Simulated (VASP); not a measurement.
VASP runs on PbS (space group Fm-3m) share one base input (PBE GGA, plane waves, VASP's PBE PAW potentials (set 64)) and change the settings named in each case.

INCAR:
```
SYSTEM = PbS
PREC = Accurate; ENCUT = 300; LREAL = F
LASPH = T
EDIFF = 1E-6; NELM = 100; ALGO = Normal
LMAXMIX = 4
ISMEAR = 0; SIGMA = 0.05
GGA = PE
ISIF = 2
LWAVE = F; LCHARG = F
```

File KPOINTS:
```
K-points
0
gamma
  7 7 7
```

POSCAR:
```
PbS
1
    0.0000000000     2.9447550000     2.9447550000
    2.9447550000     0.0000000000     2.9447550000
    2.9447550000     2.9447550000     0.0000000000
Pb S
1 1
Direct
  0.0000000000   0.0000000000   0.0000000000
  0.5000000000   0.5000000000   0.5000000000
```

POTCAR, in this order: Pb_d S (PBE.64 set). Program: vasp_std.

```csv
change,E(σ→0) (eV/atom),pressure (GPa),−TS (eV)
base run,-4.3671,2.99,0.0000
"EDIFF = 1E-09, ENCUT = 420, KPOINTS 10×10×10 Γ-centred mesh",-4.3678,?,0.0000
"EDIFF = 1E-04, ENCUT = 210, KPOINTS 8×8×8 Γ-centred mesh",-4.3491,-5.37,0.0000
"EDIFF = 1E-04, ENCUT = 150, SIGMA = 0.272, KPOINTS 2×2×2 Γ-centred mesh",-0.2498,-207.49,-0.1331
"ENCUT = 180, SIGMA = 0.272, KPOINTS 6×6×6 Γ-centred mesh",-4.0613,-42.94,-0.0044
"ENCUT = 150, ISMEAR = 1, SIGMA = 0.136, KPOINTS 4×4×4 Γ-centred mesh",-1.5991,-194.06,0.0016
"AEXX = 0.2, AGGAC = 0.81, AGGAX = 0.72, ALDAC = 0.19, GGA = B3, HFRCUT = -1, ISYM = 3, LHFCALC = .TRUE., PRECFOCK = Fast, KPOINTS 2×2×2 Γ-centred mesh",-4.2755,13.49,0.0000
"AEXX = 0.25, HFSCREEN = 0.2, ISYM = 3, LHFCALC = .TRUE., PRECFOCK = Fast, KPOINTS 4×4×4 Γ-centred mesh",-5.2052,2.11,0.0000
```

### Question
Complete the blanks.

### Answer

- EDIFF = 1E-09, ENCUT = 420, KPOINTS 10×10×10 Γ-centred mesh, pressure (GPa): 3.59

Energies of different potentials or functionals have different zeros.  Unless said otherwise, spin-orbit coupling is left out, though it shifts the bands of the heavy elements here. At 300 eV the pressure can carry a Pulay error. At 150 to 210 eV the basis is far too small, and the large negative pressures and raised energies are mostly its artefacts. The hybrid rows also use coarser k-meshes, so their pressures don't show the effect of the functional alone.

Left out are runs that ran out of time, are held back, or changed the cell or the kind of run, fixed moments of cells without a moment, rows past the twelfth, gaps on odd meshes, pressures of charged cells and columns that move by less than the noise.

The structure is a typed PbS crystal. The cell was not relaxed at this level, its lattice was scaled by up to 2.5 %.
